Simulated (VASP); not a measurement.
**CaTiO3 in VASP 6.6.1, single-point calculation**

INCAR

```
NBANDS = 28
NELM = 84
NELMDL = -12
GGA = PE
PREC = Accurate
NSW = 0
ISIF = 2
EDIFF = 1E-7
IBRION = -1
ENCUT = 520
LWAVE = .FALSE.
LCHARG = .FALSE.
ISMEAR = -1
SIGMA = 0.02
LREAL = .FALSE.
LASPH = .TRUE.
```

KPOINTS

```
KPOINTS created by Atomic Simulation Environment
0
Gamma
3 3 3
0 0 0
```

POSCAR

```
Ca Ti O
 1.0000000000000000
     3.8520182937000000    0.0000000000000000    0.0000000000000000
     0.0000000000000000    3.8520182937000000    0.0000000000000000
     0.0000000000000000    0.0000000000000000    3.7364577449000000
 Ca  Ti  O
   1   1   3
Cartesian
  0.0000000000000000  0.0000000000000000  0.0000000000000000
  1.9260091468499998  1.9260091468499998  1.8682288724500000
  1.9260091468499998  1.9260091468499998  0.0000000000000000
  1.9260091468499998  0.0000000000000000  1.8682288724500000
  0.0000000000000000  1.9260091468499998  1.8682288724500000
```

The recommended PBE PAW datasets give the neutral cell 40 valence electrons.

Command

```
mpirun -np 1 vasp_std
```

OSZICAR

```
N       E                     dE             d eps       ncg     rms          rms(c)
DAV:   1     0.471971922811E+03    0.47197E+03   -0.20830E+04   336   0.160E+03
DAV:   2     0.105965016536E+02   -0.46138E+03   -0.44174E+03   356   0.464E+02
DAV:   3    -0.466213507450E+02   -0.57218E+02   -0.56370E+02   476   0.152E+02
DAV:   4    -0.495471514023E+02   -0.29258E+01   -0.29201E+01   504   0.315E+01
DAV:   5    -0.496121600898E+02   -0.65009E-01   -0.64993E-01   472   0.444E+00
DAV:   6    -0.496132291907E+02   -0.10691E-02   -0.10690E-02   500   0.576E-01
DAV:   7    -0.496132658849E+02   -0.36694E-04   -0.36694E-04   480   0.802E-02
DAV:   8    -0.496132662300E+02   -0.34508E-06   -0.34500E-06   452   0.967E-03
DAV:   9    -0.496132662388E+02   -0.88712E-08   -0.91485E-08   372   0.132E-03
DAV:  10    -0.496132662395E+02   -0.65938E-09   -0.62072E-09   316   0.466E-04
...
DAV:  15    -0.398388955465E+02    0.26608E-01   -0.58655E-01   424   0.646E+00    0.188E+00
DAV:  16    -0.398569675342E+02   -0.18072E-01   -0.10337E-01   472   0.215E+00    0.873E-01
DAV:  17    -0.398503944817E+02    0.65731E-02   -0.53765E-02   464   0.209E+00    0.145E-01
DAV:  18    -0.398505020034E+02   -0.10752E-03   -0.34196E-03   432   0.417E-01    0.974E-02
DAV:  19    -0.398504594669E+02    0.42536E-04   -0.75626E-04   448   0.229E-01    0.421E-02
DAV:  20    -0.398504807058E+02   -0.21239E-04   -0.15921E-04   408   0.906E-02    0.177E-02
DAV:  21    -0.398504794813E+02    0.12245E-05   -0.37859E-05   432   0.403E-02    0.535E-03
DAV:  22    -0.398504793334E+02    0.14792E-06   -0.37232E-06   436   0.133E-02    0.276E-03
DAV:  23    -0.398504792467E+02    0.86663E-07   -0.64048E-07   396   0.713E-03
   1 F= -.39850479E+02 E0= -.39850479E+02  d E =-.198964E-14
```

From OUTCAR

```
k-points           NKPTS =      6   k-points in BZ     NKDIM =      6   number of bands    NBANDS=     28

   NELECT =      40.0000    total number of electrons

   dimension x,y,z NGX =    30 NGY =   30 NGZ =   28
   dimension x,y,z NGXF=    60 NGYF=   60 NGZF=   56

  energy-cutoff  :      520.00
  volume of cell :       55.44
      direct lattice vectors                 reciprocal lattice vectors
     3.852018294  0.000000000  0.000000000     0.259604167  0.000000000  0.000000000
     0.000000000  3.852018294  0.000000000     0.000000000  0.259604167  0.000000000
     0.000000000  0.000000000  3.736457745     0.000000000  0.000000000  0.267633162

 k-points in reciprocal lattice and weights: KPOINTS created by Atomic Simulation Env
   0.00000000  0.00000000  0.00000000       0.037
   0.33333333  0.00000000  0.00000000       0.148
   0.33333333  0.33333333  0.00000000       0.148
   0.00000000  0.00000000  0.33333333       0.074
   0.33333333  0.00000000  0.33333333       0.296
   0.33333333  0.33333333  0.33333333       0.296

 E-fermi :   5.1136

 k-point     1 :       0.0000    0.0000    0.0000
  band No.  band energies     occupation
      1     -51.5579      2.00000
      2     -34.4153      2.00000
      3     -27.8733      2.00000
      4     -27.8308      2.00000
      5     -27.8308      2.00000
      6     -15.3874      2.00000
      7     -15.3874      2.00000
      8     -15.3695      2.00000
      9     -13.0185      2.00000
     10     -11.9316      2.00000
     11     -11.8099      2.00000
     12       1.5597      2.00000
     13       1.5597      2.00000
     14       1.7910      2.00000
     15       3.5060      2.00000
     16       3.5060      2.00000
     17       3.6115      2.00000
     18       4.3563      2.00000
     19       4.3563      2.00000
     20       4.4059      2.00000
     21       6.6407      0.00000
     22       6.6994      0.00000
     23       6.6994      0.00000
     24       9.2919      0.00000
     25       9.3140      0.00000
     26       9.7022      0.00000
     27       9.7106      0.00000
     28      10.4251      0.00000

 k-point     2 :       0.3333    0.0000    0.0000
  band No.  band energies     occupation
      1     -51.5564      2.00000
      2     -34.4105      2.00000
      3     -27.8950      2.00000
      4     -27.8705      2.00000
      5     -27.8280      2.00000
      6     -15.6208      2.00000
      7     -15.3788      2.00000
      8     -15.3605      2.00000
      9     -12.5140      2.00000
     10     -11.8589      2.00000
     11     -11.5457      2.00000
     12       0.6376      2.00000
     13       1.6382      2.00000
     14       1.8596      2.00000
     15       2.3344      2.00000
     16       2.4834      2.00000
     17       2.6030      2.00000
     18       2.8760      2.00000
     19       4.1190      2.00000
     20       4.1426      2.00000
     21       6.8412      0.00000
     22       8.2685      0.00000
     23       8.2901      0.00000
     24       9.5430      0.00000
     25      10.4919      0.00000
     26      10.6676      0.00000
     27      11.1870      0.00000
     28      11.4068      0.00000

 ...

  Total        3.0049865      3.0049865      6.3135732      0.0000000     -0.0000000     -0.0000000
  in kB       86.8393072     86.8393072    182.4521762      0.0000000     -0.0000000     -0.0000000
  external PRESSURE =     118.7102636 kB  Pullay stress =       0.0000000 kB

 POSITION                                       TOTAL-FORCE (eV/Angst)
 -----------------------------------------------------------------------------------
      0.00000      0.00000      0.00000         0.000000      0.000000      0.000000
      1.92601      1.92601      1.86823         0.000000      0.000000      0.000000
      1.92601      1.92601      0.00000         0.000000      0.000000      0.000000
      1.92601      0.00000      1.86823         0.000000      0.000000      0.000000
      0.00000      1.92601      1.86823         0.000000      0.000000      0.000000
 -----------------------------------------------------------------------------------
    total drift:                                0.000000      0.000000     -0.000000

  FREE ENERGIE OF THE ION-ELECTRON SYSTEM (eV)
  ---------------------------------------------------
  free  energy   TOTEN  =       -39.8504792467 eV

  energy  without entropy=      -39.8504792467  energy(sigma->0) =      -39.85047925
```

It converged. Results: gap between bands v and c on the k mesh 2.19 eV; least direct gap on the k mesh 2.23 eV; pressure 11.9 GPa. Band v is the last that the valence electrons fill when counted band by band, and c is the next.

These settings aren't sound, so the numbers aren't properties of the crystal.

On sound settings PBE gives a gap of 1.91 eV on its mesh and a pressure of 11.5 GPa for the intended cell.

The run took about 17 s on one core of a shared host (Intel Xeon Platinum 8488C) and held 0.16 GiB at most.
